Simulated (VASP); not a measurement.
# LuBi (Pm-3m) in VASP: further runs

The runs below take LuBi through single point, with PBE.

All numbers are computed with VASP 6.6.1; they aren't measurements. Logs are shortened: lines on timing, memory, paths and dates and some standing lists are left out, and cuts for length are marked.

## Step 1: The cell of the first run

Symmetry: Pm-3m, No. 221, cubic system. The conventional cell has a = 3.819 Å, b = 3.819 Å, c = 3.819 Å, α = 90.00°, β = 90.00°, γ = 90.00°. Within 4.4 Å of Lu (site symmetry m-3m) lie 8 Bi at 3.31 Å and 6 Lu at 3.82 Å. Within 4.4 Å of Bi (site symmetry m-3m) lie 8 Lu at 3.31 Å and 6 Bi at 3.82 Å.

## Step 2: Single point, PBE

Input file INCAR:

```
PREC = Accurate
ENCUT = 600
EDIFF = 1E-6
ISMEAR = 1
SIGMA = 0.5
LREAL = False
LASPH = True
NELM = 120
ALGO = Normal
ISIF = 2
LWAVE = False
LCHARG = True
GGA = PE
LELF = True
LVHAR = True
NBANDS = 27
GGA_COMPAT = False
```

Input file KPOINTS:

```
regular mesh
0
Gamma
  4 4 4
```

Input file POSCAR:

```
LuBi
1.0
    3.8194134319      0.0000000000      0.0000000000
    0.0000000000      3.8194134319      0.0000000000
    0.0000000000      0.0000000000      3.8194134319
Lu Bi
1 1
Direct
    0.0000000000      0.0000000000      0.0000000000
    0.5000000000      0.5000000000      0.5000000000
```

Potentials or basis: VASP PAW PBE potentials, release 64 (Lu, Bi_d).

Command:

```sh
> cat potpaw_PBE.64/Lu/POTCAR potpaw_PBE.64/Bi_d/POTCAR > POTCAR
> mpirun -np 1 vasp_std > vasp.out
```

OUTCAR:

```text
PREC = Accurate
   ENCUT = 600
   EDIFF = 1E-6
   ISMEAR = 1
   LREAL = False
   LASPH = True
   NELM = 120
   ISIF = 2
   GGA = PE

 ion  position               nearest neighbor table
   1  0.000  0.000  0.000-   2 3.31   2 3.31   2 3.31   2 3.31   2 3.31   2 3.31   2 3.31   2 3.31

   2  0.500  0.500  0.500-   1 3.31   1 3.31   1 3.31   1 3.31   1 3.31   1 3.31   1 3.31   1 3.31

  LATTYP: Found a simple cubic cell.
 ALAT       =     3.8194134319

  Lattice vectors:

 A1 = (   3.8194134319,   0.0000000000,   0.0000000000)
 A2 = (   0.0000000000,   3.8194134319,   0.0000000000)
 A3 = (   0.0000000000,   0.0000000000,   3.8194134319)

Analysis of symmetry for initial positions (statically):
=====================================================================
 Subroutine PRICEL returns:
 Original cell was already a primitive cell.

 Routine SETGRP: Setting up the symmetry group for a
 simple cubic supercell.

 Subroutine GETGRP returns: Found 48 space group operations
 (whereof 48 operations were pure point group operations)
 out of a pool of 48 trial point group operations.

The static configuration has the point symmetry O_h .

Analysis of symmetry for dynamics (positions and initial velocities):
=====================================================================
 Subroutine PRICEL returns:
 Original cell was already a primitive cell.

 Routine SETGRP: Setting up the symmetry group for a
 simple cubic supercell.

 Subroutine GETGRP returns: Found 48 space group operations
 (whereof 48 operations were pure point group operations)
 out of a pool of 48 trial point group operations.

The dynamic configuration has the point symmetry O_h .

 Subroutine INISYM returns: Found 48 space group operations
 (whereof 48 operations are pure point group operations),
 and found     1 'primitive' translations

----------------------------------------------------------------------------------------

                                     Primitive cell

  volume of cell :      55.7173

  direct lattice vectors                    reciprocal lattice vectors
     3.819413432  0.000000000  0.000000000     0.261820308  0.000000000  0.000000000
     0.000000000  3.819413432  0.000000000     0.000000000  0.261820308  0.000000000
     0.000000000  0.000000000  3.819413432     0.000000000  0.000000000  0.261820308

  length of vectors
     3.819413432  3.819413432  3.819413432     0.261820308  0.261820308  0.261820308

  position of ions in fractional coordinates (direct lattice)
     0.000000000  0.000000000  0.000000000
     0.500000000  0.500000000  0.500000000

  ion indices of the primitive-cell ions
   primitive index   ion index
                 1           1
                 2           2

----------------------------------------------------------------------------------------

 KPOINTS: regular mesh

Automatic generation of k-mesh.
 Grid dimensions read from file:
 generate k-points for:    4    4    4

 Generating k-lattice:

  Cartesian coordinates                     Fractional coordinates (reciprocal lattice)
     0.065455077  0.000000000  0.000000000     0.250000000  0.000000000  0.000000000
     0.000000000  0.065455077  0.000000000     0.000000000  0.250000000  0.000000000
     0.000000000  0.000000000  0.065455077     0.000000000  0.000000000  0.250000000

  Length of vectors
     0.065455077  0.065455077  0.065455077

  Shift w.r.t. Gamma in fractional coordinates (k-lattice)
     0.000000000  0.000000000  0.000000000

 Subroutine IBZKPT returns following result:
 ===========================================

 Found     10 irreducible k-points:

 Following reciprocal coordinates:
            Coordinates               Weight
  0.000000  0.000000  0.000000      1.000000
  0.250000  0.000000  0.000000      6.000000
  0.500000  0.000000  0.000000      3.000000
  0.250000  0.250000  0.000000     12.000000
  0.500000  0.250000  0.000000     12.000000
  0.500000  0.500000  0.000000      3.000000
  0.250000  0.250000  0.250000      8.000000
  0.500000  0.250000  0.250000     12.000000
  0.500000  0.500000  0.250000      6.000000
  0.500000  0.500000  0.500000      1.000000
   k-points           NKPTS =     10   k-points in BZ     NKDIM =     10   number of bands    NBANDS=     27
   number of dos      NEDOS =    301   number of ions     NIONS =      2
   total plane-waves  NPLWV =  32768
   dimension x,y,z NGX =    32 NGY =   32 NGZ =   32
   dimension x,y,z NGXF=    64 NGYF=   64 NGZF=   64
   ions per type =               1   1
   NGX,Y,Z   is equivalent  to a cutoff of  13.93, 13.93, 13.93 a.u.
   NGXF,Y,Z  is equivalent  to a cutoff of  27.86, 27.86, 27.86 a.u.
 SYSTEM =  unknown system
   PREC   = accura    normal or accurate (medium, high low for compatibility)
   ISTART =      0    job   : 0-new  1-cont  2-samecut
   ICHARG =      2    charge: 1-file 2-atom 10-const
   ISPIN  =      1    spin polarized calculation?
   LNONCOLLINEAR =      F non collinear calculations
   LSORBIT =      F    spin-orbit coupling
   LASPH  =      T    aspherical Exc in radial PAW
   ENCUT  =  600.0 eV  44.10 Ry    6.64 a.u.   7.63  7.63  7.63*2*pi/ulx,y,z
   NELM   =    120;   NELMIN=  2; NELMDL= -5     # of ELM steps
   EDIFF  = 0.1E-05   stopping-criterion for ELM
   LREAL  =      F    real-space projection
   EDIFFG = 0.1E-04   stopping-criterion for IOM
   NSW    =      0    number of steps for IOM
   IBRION =     -1    ionic relax: 0-MD 1-quasi-New 2-CG
   NFREE  =      0    steps in history (QN), initial steepest desc. (CG)
   ISIF   =      2    stress and relaxation
   ISYM   =      2    0-nonsym 1-usesym 2-fastsym
   POTIM  = 0.5000    time-step for ionic-motion
   TEBEG  =    0.0;   TEEND  =   0.0 temperature during run
   PSTRESS=    0.0 pullay stress
   NELECT =      40.0000    total number of electrons
   NUPDOWN=      -1.0000    fix difference up-down
   EMIN   =  10.00;   EMAX   =-10.00  energy-range for DOS
   EFERMI =   0.00;   METHOD = LEGACY
   ISMEAR =     1;   SIGMA  =   0.50  broadening in eV -4-tet -1-fermi 0-gaus
   EFERMI_NEDOS =   21; number of points for ismear=-14 and -15
   IALGO  =     38    algorithm
   IMIX   =      4    mixing-type and parameters
     AMIX     =   0.40;   BMIX     =  1.00
     AMIX_MAG =   1.60;   BMIX_MAG =  1.00
  volume/ion in A,a.u.               =      27.86       188.00
  Fermi-wavevector in a.u.,A,eV,Ry     =   1.465879  2.770110 29.236220  2.148802
  Thomas-Fermi vector in A             =   2.581683
   LORBIT       =      0    0 simple, 1 ext, 2 COOP (PROOUT), +10 PAW based schemes
   GGA     = PE    functional components
   LHFCALC =     F    Hartree Fock is set to
   AEXX    =    0.0000 exact exchange contribution
   IVDW    =     0    specifies the selected vdW correction
   LEPSILON=     F    determine dielectric tensor
   LRPA    =     F    only Hartree local field effects (RPA)
 non-spin polarized calculation
 Methfessel and Paxton  Order N= 1 SIGMA  =   0.50
  energy-cutoff  :      600.00
  volume of cell :       55.72
 maximum number of plane-waves:      1877
 NGX is ok and might be reduce to    32
   NGX = 15   NGY = 15   NGZ = 15

 number of electron      40.0000002 magnetization

 Free energy of the ion-electron system (eV)
  ---------------------------------------------------
  ext. energy  EPLUGINS =         0.00000000
  ---------------------------------------------------
  free energy    TOTEN  =        -9.20821519 eV

  energy without entropy =       -9.12721150  energy(sigma->0) =       -9.18121396

 E-fermi :   6.1327     XC(G=0): -10.8337

 val. band max:        6.1048827373   @ k =   0.2500   0.2500   0.0000
 cond. band min:       6.1973493748   @ k =   0.5000   0.2500   0.0000
 fundamental gap:      0.0924666375
 Fermi energy:         6.1326960815

 k-point     1 :       0.0000    0.0000    0.0000
  band No.  band energies     occupation
      1     -50.8155      2.00000
      2     -21.4381      2.00000
      3     -21.4381      2.00000
      4     -21.4381      2.00000
      5     -16.4223      2.00000
      6     -16.4223      2.00000
[... 19 lines left out ...]
     26       9.5263     -0.00000
     27      15.4492     -0.00000

 k-point     2 :       0.2500    0.0000    0.0000
  band No.  band energies     occupation
      1     -50.8143      2.00000
      2     -21.4910      2.00000
      3     -21.4356      2.00000
      4     -21.4356      2.00000
      5     -16.4206      2.00000
      6     -16.3889      2.00000
[... 19 lines left out ...]
     26      10.5159     -0.00000
     27      13.0683     -0.00000

 k-point     3 :       0.5000    0.0000    0.0000
  band No.  band energies     occupation
      1     -50.8131      2.00000
      2     -21.5432      2.00000
      3     -21.4331      2.00000
      4     -21.4331      2.00000
      5     -16.4188      2.00000
      6     -16.3895      2.00000
[... 19 lines left out ...]
     26      12.4795     -0.00000
     27      12.4805     -0.00000

 k-point     4 :       0.2500    0.2500    0.0000
  band No.  band energies     occupation
      1     -50.8131      2.00000
      2     -21.4884      2.00000
      3     -21.4823      2.00000
      4     -21.4312      2.00000
      5     -16.4040      2.00000
      6     -16.3957      2.00000
[... 19 lines left out ...]
     26      12.1492     -0.00000
     27      13.7171     -0.00000

 k-point     5 :       0.5000    0.2500    0.0000
  band No.  band energies     occupation
      1     -50.8120      2.00000
      2     -21.5345      2.00000
      3     -21.4796      2.00000
      4     -21.4267      2.00000
      5     -16.4064      2.00000
      6     -16.3988      2.00000
[... 19 lines left out ...]
     26      10.8414     -0.00000
     27      12.6881     -0.00000

 k-point     6 :       0.5000    0.5000    0.0000
  band No.  band energies     occupation
      1     -50.8108      2.00000
      2     -21.5257      2.00000
      3     -21.5257      2.00000
      4     -21.4204      2.00000
      5     -16.4231      2.00000
      6     -16.3988      2.00000
[... 19 lines left out ...]
     26      10.8820     -0.00000
     27      13.5666     -0.00000

 k-point     7 :       0.2500    0.2500    0.2500
  band No.  band energies     occupation
      1     -50.8120      2.00000
      2     -21.4816      2.00000
      3     -21.4797      2.00000
      4     -21.4797      2.00000
      5     -16.3994      2.00000
      6     -16.3929      2.00000
[... 19 lines left out ...]
     26      10.8438     -0.00000
     27      14.6068     -0.00000

 k-point     8 :       0.5000    0.2500    0.2500
  band No.  band energies     occupation
      1     -50.8108      2.00000
      2     -21.5289      2.00000
      3     -21.4771      2.00000
      4     -21.4736      2.00000
      5     -16.4105      2.00000
      6     -16.3961      2.00000
[... 19 lines left out ...]
     26      12.4099     -0.00000
     27      13.0542     -0.00000

 k-point     9 :       0.5000    0.5000    0.2500
  band No.  band energies     occupation
      1     -50.8097      2.00000
      2     -21.5234      2.00000
      3     -21.5234      2.00000
      4     -21.4711      2.00000
      5     -16.4123      2.00000
      6     -16.4004      2.00000
[... 19 lines left out ...]
     26      11.9985     -0.00000
     27      13.4339     -0.00000

 k-point    10 :       0.5000    0.5000    0.5000
  band No.  band energies     occupation
      1     -50.8085      2.00000
      2     -21.5211      2.00000
      3     -21.5211      2.00000
      4     -21.5211      2.00000
      5     -16.4019      2.00000
      6     -16.4019      2.00000
[... 19 lines left out ...]
     26      11.0164     -0.00000
     27      12.8504     -0.00000

------------------------ aborting loop because EDIFF is reached ----------------------------------------

  FORCE on cell =-STRESS in cart. coord.  units (eV):
  Direction    XX          YY          ZZ          XY          YZ          ZX
  --------------------------------------------------------------------------------------
  -------------------------------------------------------------------------------------
  Total        0.1825937      0.1825937      0.1825937     -0.0000000     -0.0000000     -0.0000000
  in kB        5.2505687      5.2505687      5.2505687     -0.0000000     -0.0000000     -0.0000000
  external PRESSURE =       5.2505687 kB  Pullay stress =       0.0000000 kB

 VOLUME and BASIS-vectors are now :
 -----------------------------------------------------------------------------
  energy-cutoff  :      600.00
  volume of cell :       55.72
      direct lattice vectors                 reciprocal lattice vectors
     3.819413432  0.000000000  0.000000000     0.261820308  0.000000000  0.000000000
     0.000000000  3.819413432  0.000000000     0.000000000  0.261820308  0.000000000
     0.000000000  0.000000000  3.819413432     0.000000000  0.000000000  0.261820308

 POSITION                                       TOTAL-FORCE (eV/Angst)
 -----------------------------------------------------------------------------------
      0.00000      0.00000      0.00000         0.000000      0.000000      0.000000
      1.90971      1.90971      1.90971         0.000000      0.000000      0.000000
 -----------------------------------------------------------------------------------
    total drift:                                0.000000      0.000000     -0.000000

  FREE ENERGIE OF THE ION-ELECTRON SYSTEM (eV)
  ---------------------------------------------------
  free  energy   TOTEN  =        -9.2082151866 eV

  energy  without entropy=       -9.1272114954  energy(sigma->0) =       -9.18121396
```

It took 19 s on 1 thread of Intel Xeon Platinum 8375C at 2.90GHz (Ice Lake), shared host; peak memory 0.19 GiB.

What came out:

```yaml
Free_energy: -9.2082 eV
Pressure: 0.5 GPa
Band_gap_on_the_k_mesh: zero (bands 20 and 21 overlap by 0.50 eV)
```

Levels at points of the mesh, in eV from the Fermi level:
```tsv
k point	band 16	band 17	band 18	band 19	band 20	band 21	band 22	band 23	band 24	band 25
(0.00, 0.00, 0.00)	-5.64	-5.63	-0.47	-0.47	0.28	0.28	0.28	0.92	3.39	3.39
(0.50, 0.00, 0.00)	-5.63	-5.62	-5.62	-0.65	-0.65	0.10	3.45	4.14	4.28	5.63
(0.50, 0.50, 0.00)	-5.62	-5.62	-3.52	-3.52	-1.42	1.95	1.95	2.11	2.44	4.46
(0.50, 0.50, 0.50)	-5.62	-5.59	-3.85	-3.85	-3.85	2.35	2.35	2.35	4.01	4.88
```

Caveat: the k points lie up to 0.41 Å⁻¹ apart; the structure was generated, so it needn't be the stable form of LuBi; spin-orbit coupling is left out, which moves the levels of the heavy elements.

## Step 3: Single point, PBE

Input file INCAR:

```
PREC = Accurate
ENCUT = 600
EDIFF = 1E-6
ISMEAR = -1
SIGMA = 0.02
LREAL = F
LASPH = T
NELM = 120
ALGO = Normal
ISIF = 2
LWAVE = F
LCHARG = F
GGA = PE
NBANDS = 27
GGA_COMPAT = F
```

Input file KPOINTS:

```
Automatic mesh
0
Gamma
  4 4 4
```

POSCAR is that of step 2.

Potentials or basis: VASP PAW PBE potentials, release 64 (Lu, Bi_d).

Command:

```sh
> cat potpaw_PBE.64/Lu/POTCAR potpaw_PBE.64/Bi_d/POTCAR > POTCAR
> mpirun -np 1 vasp_std > vasp.out
```

It took 20 s on 1 thread of Intel Xeon Platinum 8375C at 2.90GHz (Ice Lake), shared host; peak memory 0.19 GiB.

It converged, with:

| Item | Value |
| --- | --- |
| Free energy | -9.1655 eV |
| Pressure | 0.8 GPa |
| Band gap on the k mesh | zero (bands 20 and 21 overlap by 0.53 eV) |

Levels at points of the mesh, in eV from the Fermi level:
```csv
k point,band 16,band 17,band 18,band 19,band 20,band 21,band 22,band 23,band 24,band 25
"(0.00, 0.00, 0.00)",-5.70,-5.69,-0.50,-0.50,0.29,0.29,0.29,0.90,3.35,3.35
"(0.50, 0.00, 0.00)",-5.69,-5.68,-5.68,-0.66,-0.66,0.06,3.41,4.13,4.23,5.63
"(0.50, 0.50, 0.00)",-5.68,-5.68,-3.52,-3.52,-1.45,1.91,1.91,2.13,2.41,4.41
"(0.50, 0.50, 0.50)",-5.69,-5.65,-3.86,-3.86,-3.86,2.33,2.33,2.33,3.98,4.83
```

Caveat: the k points lie up to 0.41 Å⁻¹ apart, too coarse for converged energies and pressures of a metal; the structure was generated, so it needn't be the stable form of LuBi; spin-orbit coupling is left out, which moves the levels of the heavy elements.

## Step 4: Single point, PBE

Input file INCAR:

```
ALGO = Normal
EDIFF = 1E-6
ENCUT = 600
GGA = PE
GGA_COMPAT = F
ISIF = 2
ISMEAR = -1
LASPH = T
LCHARG = F
LREAL = F
LWAVE = F
NBANDS = 27
NELM = 120
PREC = Accurate
SIGMA = 0.2
```

Input file KPOINTS:

```
k-points
0
Gamma
  4 4 4
```

POSCAR is that of step 3.

Potentials or basis: VASP PAW PBE potentials, release 64 (Lu, Bi_d).

Command:

```sh
> cat potpaw_PBE.64/Lu/POTCAR potpaw_PBE.64/Bi_d/POTCAR > POTCAR
> mpirun -np 1 vasp_std > vasp.out
```

OUTCAR:

```text
EDIFF = 1E-6
   ENCUT = 600
   GGA = PE
   ISIF = 2
   ISMEAR = -1
   LASPH = T
   LREAL = F
   NELM = 120
   PREC = Accurate

 ion  position               nearest neighbor table
   1  0.000  0.000  0.000-   2 3.31   2 3.31   2 3.31   2 3.31   2 3.31   2 3.31   2 3.31   2 3.31

   2  0.500  0.500  0.500-   1 3.31   1 3.31   1 3.31   1 3.31   1 3.31   1 3.31   1 3.31   1 3.31

  LATTYP: Found a simple cubic cell.
 ALAT       =     3.8194134319
[... 471 lines left out ...]
     27      12.8601      0.00000

------------------------ aborting loop because EDIFF is reached ----------------------------------------

  FORCE on cell =-STRESS in cart. coord.  units (eV):
  Direction    XX          YY          ZZ          XY          YZ          ZX
  --------------------------------------------------------------------------------------
  -------------------------------------------------------------------------------------
  Total        0.2163858      0.2163858      0.2163858     -0.0000000     -0.0000000      0.0000000
  in kB        6.2222755      6.2222755      6.2222755     -0.0000000     -0.0000000      0.0000000
  external PRESSURE =       6.2222755 kB  Pullay stress =       0.0000000 kB

 VOLUME and BASIS-vectors are now :
 -----------------------------------------------------------------------------
  energy-cutoff  :      600.00
  volume of cell :       55.72
      direct lattice vectors                 reciprocal lattice vectors
     3.819413432  0.000000000  0.000000000     0.261820308  0.000000000  0.000000000
     0.000000000  3.819413432  0.000000000     0.000000000  0.261820308  0.000000000
     0.000000000  0.000000000  3.819413432     0.000000000  0.000000000  0.261820308

 POSITION                                       TOTAL-FORCE (eV/Angst)
 -----------------------------------------------------------------------------------
      0.00000      0.00000      0.00000         0.000000      0.000000      0.000000
      1.90971      1.90971      1.90971         0.000000      0.000000      0.000000
 -----------------------------------------------------------------------------------
    total drift:                                0.000000      0.000000     -0.000000

  FREE ENERGIE OF THE ION-ELECTRON SYSTEM (eV)
  ---------------------------------------------------
  free  energy   TOTEN  =        -9.3609479896 eV

  energy  without entropy=       -9.0554619881  energy(sigma->0) =       -9.20820499
```

stdout:

```text
POSCAR found type information on POSCAR LuBi
 POSCAR found :  2 types and       2 ions
 scaLAPACK will be used
 LDA part: xc-table for (Slater+PW92), standard interpolation
 POSCAR, INCAR and KPOINTS ok, starting setup
 FFT: planning ... GRIDC
 FFT: planning ... GRID_SOFT
 FFT: planning ... GRID
 WAVECAR not read
 entering main loop
```

It took 19 s on 1 thread of Intel Xeon Platinum 8375C at 2.90GHz (Ice Lake), shared host; peak memory 0.19 GiB.

What came out:

```
Free energy            : -9.3609 eV
Pressure               : 0.6 GPa
Band gap on the k mesh : zero (bands 20 and 21 overlap by 0.48 eV)
```

Caveat: the k points lie up to 0.41 Å⁻¹ apart; the structure was generated, so it needn't be the stable form of LuBi; spin-orbit coupling is left out, which moves the levels of the heavy elements.

(Continued in part 2 of 2.)

The gap in the log of VASP goes by the Fermi energy; the results here count the filled bands.